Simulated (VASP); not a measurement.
VASP runs on CrN (rock-salt cell with displaced atoms, space group P1) share one base input (PBEsol GGA, plane waves, VASP's PBE PAW potentials (set 64)) and change the settings named in each case.

**POSCAR**
```
CrN
1
    0.0000000000     2.0954300000     2.0954300000
    2.0954300000     0.0000000000     2.0954300000
    2.0954300000     2.0954300000     0.0000000000
Cr N
1 1
Direct
  0.0046110000   0.0009190000   0.0090820000
  0.4953890000   0.4990810000   0.4909180000
```

File KPOINTS:
```
Automatic mesh
0
Gamma
8 8 8
0 0 0
```

INCAR:
```
SYSTEM = CrN
PREC = Accurate; ENCUT = 400; LREAL = F
LASPH = T
EDIFF = 1E-6; NELM = 100; ALGO = Normal
LMAXMIX = 4
ISMEAR = -1; SIGMA = 0.1
GGA = PS
ISPIN = 2
ISIF = 2
LWAVE = F; LCHARG = F; LORBIT = 11
```

POTCAR, in this order: Cr_pv N (PBE.64 set). Program: vasp_std. The INCAR's line for the spin-polarised start is left out here.

```tsv
change	E(σ→0) (eV/atom)	pressure (GPa)	largest force (eV/Å)	moment (μB)	−TS (eV)
base run	-9.8386	-22.05	0.058	2.45	-0.0653
GGA removed, POTCAR Cr_pv N (LDA.64 set)	-10.2060	-35.16	0.015	2.04	-0.0802
KPOINTS 4×4×4 Γ-centred mesh	…	…	…	…	…
LDAU = .TRUE., LDAUJ = 0 0, LDAUL = 2 -1, LDAUTYPE = 2, LDAUU = 3.0 0	…	…	…	…	…
```

What belongs in the gaps?

- KPOINTS 4×4×4 Γ-centred mesh, E(σ→0) (eV/atom): -9.8526
- KPOINTS 4×4×4 Γ-centred mesh, pressure (GPa): -18.72
- KPOINTS 4×4×4 Γ-centred mesh, largest force (eV/Å): 0.283
- KPOINTS 4×4×4 Γ-centred mesh, moment (μB): 2.66
- KPOINTS 4×4×4 Γ-centred mesh, −TS (eV): -0.0596
- LDAU = .TRUE., LDAUJ = 0 0, LDAUL = 2 -1, LDAUTYPE = 2, LDAUU = 3.0 0, E(σ→0) (eV/atom): -8.8364
- LDAU = .TRUE., LDAUJ = 0 0, LDAUL = 2 -1, LDAUTYPE = 2, LDAUU = 3.0 0, pressure (GPa): -3.27
- LDAU = .TRUE., LDAUJ = 0 0, LDAUL = 2 -1, LDAUTYPE = 2, LDAUU = 3.0 0, largest force (eV/Å): 0.227
- LDAU = .TRUE., LDAUJ = 0 0, LDAUL = 2 -1, LDAUTYPE = 2, LDAUU = 3.0 0, moment (μB): 2.98
- LDAU = .TRUE., LDAUJ = 0 0, LDAUL = 2 -1, LDAUTYPE = 2, LDAUU = 3.0 0, −TS (eV): -0.0095

Energies of different potentials or functionals have different zeros.  The runs have a spin-polarised start and, with one Cr per cell, are ferromagnetic; real CrN orders antiferromagnetically at low temperature. Other spin orders were not tried. The moment and −TS are per cell. At this cut-off the pressure may carry a Pulay error.

The structure comes from a computed database's CrN entry; how it stands against other phases isn't given here. The cell was not relaxed at this level, its atoms were moved at random.
